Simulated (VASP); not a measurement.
Output of a VASP run:

File OSZICAR:
```
       N       E                     dE             d eps       ncg     rms          rms(c)
DAV:   1     0.497332069465E+02    0.49733E+02   -0.54194E+03    40   0.118E+03
DAV:   2    -0.774608112966E+01   -0.57479E+02   -0.56136E+02    60   0.227E+02
DAV:   3    -0.115078755427E+02   -0.37618E+01   -0.37415E+01    46   0.573E+01
DAV:   4    -0.122910287972E+02   -0.78315E+00   -0.78243E+00    70   0.171E+01
DAV:   5    -0.122960122723E+02   -0.49835E-02   -0.49834E-02    52   0.214E+00    0.384E+00
DAV:   6    -0.119918310864E+02    0.30418E+00   -0.72144E-01    42   0.377E+00    0.290E+00
DAV:   7    -0.119766127661E+02    0.15218E-01   -0.18964E-01    52   0.217E+00    0.177E+00
DAV:   8    -0.119875742236E+02   -0.10961E-01   -0.29913E-02    60   0.120E+00    0.523E-01
DAV:   9    -0.119870157959E+02    0.55843E-03   -0.17039E-03    52   0.218E-01    0.210E-01
DAV:  10    -0.119876434708E+02   -0.62767E-03   -0.11558E-03    42   0.212E-01    0.821E-02
DAV:  11    -0.119876411209E+02    0.23498E-05   -0.27307E-05    64   0.462E-02    0.185E-02
DAV:  12    -0.119876426639E+02   -0.15429E-05   -0.11772E-05    42   0.241E-02    0.645E-03
DAV:  13    -0.119876432243E+02   -0.56039E-06   -0.39713E-07    66   0.699E-03
   1 F= -.11987643E+02 E0= -.11987643E+02  d E =-.284505E-15
```

**OUTCAR**
```
------------------------ aborting loop because EDIFF is reached ----------------------------------------
  FORCE on cell =-STRESS in cart. coord.  units (eV):
  Direction    XX          YY          ZZ          XY          YZ          ZX
  --------------------------------------------------------------------------------------
  Total       -0.1007165     -0.1007165     -0.1007165     -0.0000000      0.0000000     -0.0000000
  in kB       -3.4489203     -3.4489203     -3.4489203     -0.0000000      0.0000000     -0.0000000
  external PRESSURE =      -3.4489203 kB  Pullay stress =       0.0000000 kB
  volume of cell :       46.79
      direct lattice vectors                 reciprocal lattice vectors
     0.000000000  2.860000000  2.860000000    -0.174825175  0.174825175  0.174825175
     2.860000000  0.000000000  2.860000000     0.174825175 -0.174825175  0.174825175
     2.860000000  2.860000000  0.000000000     0.174825175  0.174825175 -0.174825175
 POSITION                                       TOTAL-FORCE (eV/Angst)
 -----------------------------------------------------------------------------------
      1.43000      1.43000      1.43000         0.000000      0.000000     -0.000000
      4.29000      4.29000      4.29000        -0.000000     -0.000000      0.000000
      0.00000      0.00000      0.00000         0.000000     -0.000000      0.000000
 -----------------------------------------------------------------------------------
    total drift:                                0.000000     -0.000000      0.000000
  FREE ENERGIE OF THE ION-ELECTRON SYSTEM (eV)
  ---------------------------------------------------
  free  energy   TOTEN  =       -11.9876432243 eV

  energy  without entropy=      -11.9876432243  energy(sigma->0) =      -11.98764322
```
(Selected blocks of OUTCAR.)

File POSCAR:
```
Li2S
1
    0.0000000000     2.8600000000     2.8600000000
    2.8600000000     0.0000000000     2.8600000000
    2.8600000000     2.8600000000     0.0000000000
Li S
2 1
Direct
  0.2500000000   0.2500000000   0.2500000000
  0.7500000000   0.7500000000   0.7500000000
  0.0000000000   0.0000000000   0.0000000000
```

**Question.** Reconstruct the remaining input files.

**Answer.** Several could match; the one computed here: the input of the run itself, PBE GGA, plane waves, VASP's PBE PAW potentials (set 64).

### INCAR
```
LASPH=.TRUE.   # aspherical one-centre terms
LWAVE=.FALSE.
GGA=PE
SYSTEM=Li2S
LREAL=.FALSE.   # projection in real space or not
ENCUT=520
SIGMA=0.05   # width (eV)
ALGO=Normal
PREC=Accurate
ISMEAR=0
NELM=100   # most electronic steps
LCHARG=.FALSE.
ISIF=2
EDIFF=1E-6
```

File KPOINTS:
```
Automatic mesh
0
Monkhorst-Pack
2 2 2
0 0 0
```

POTCAR, in this order: Li_sv S (PBE.64 set). Program: vasp_std.

The compound is Li2S in the antifluorite structure. The cell was not relaxed at this level. The k-mesh is coarse (spacing up to 0.95 per Å, 2π included), so the numbers may not be converged in it. The run is one of a series of settings (KPOINTS 2×2×2 Monkhorst-Pack mesh against the base run), some of them coarse on purpose.
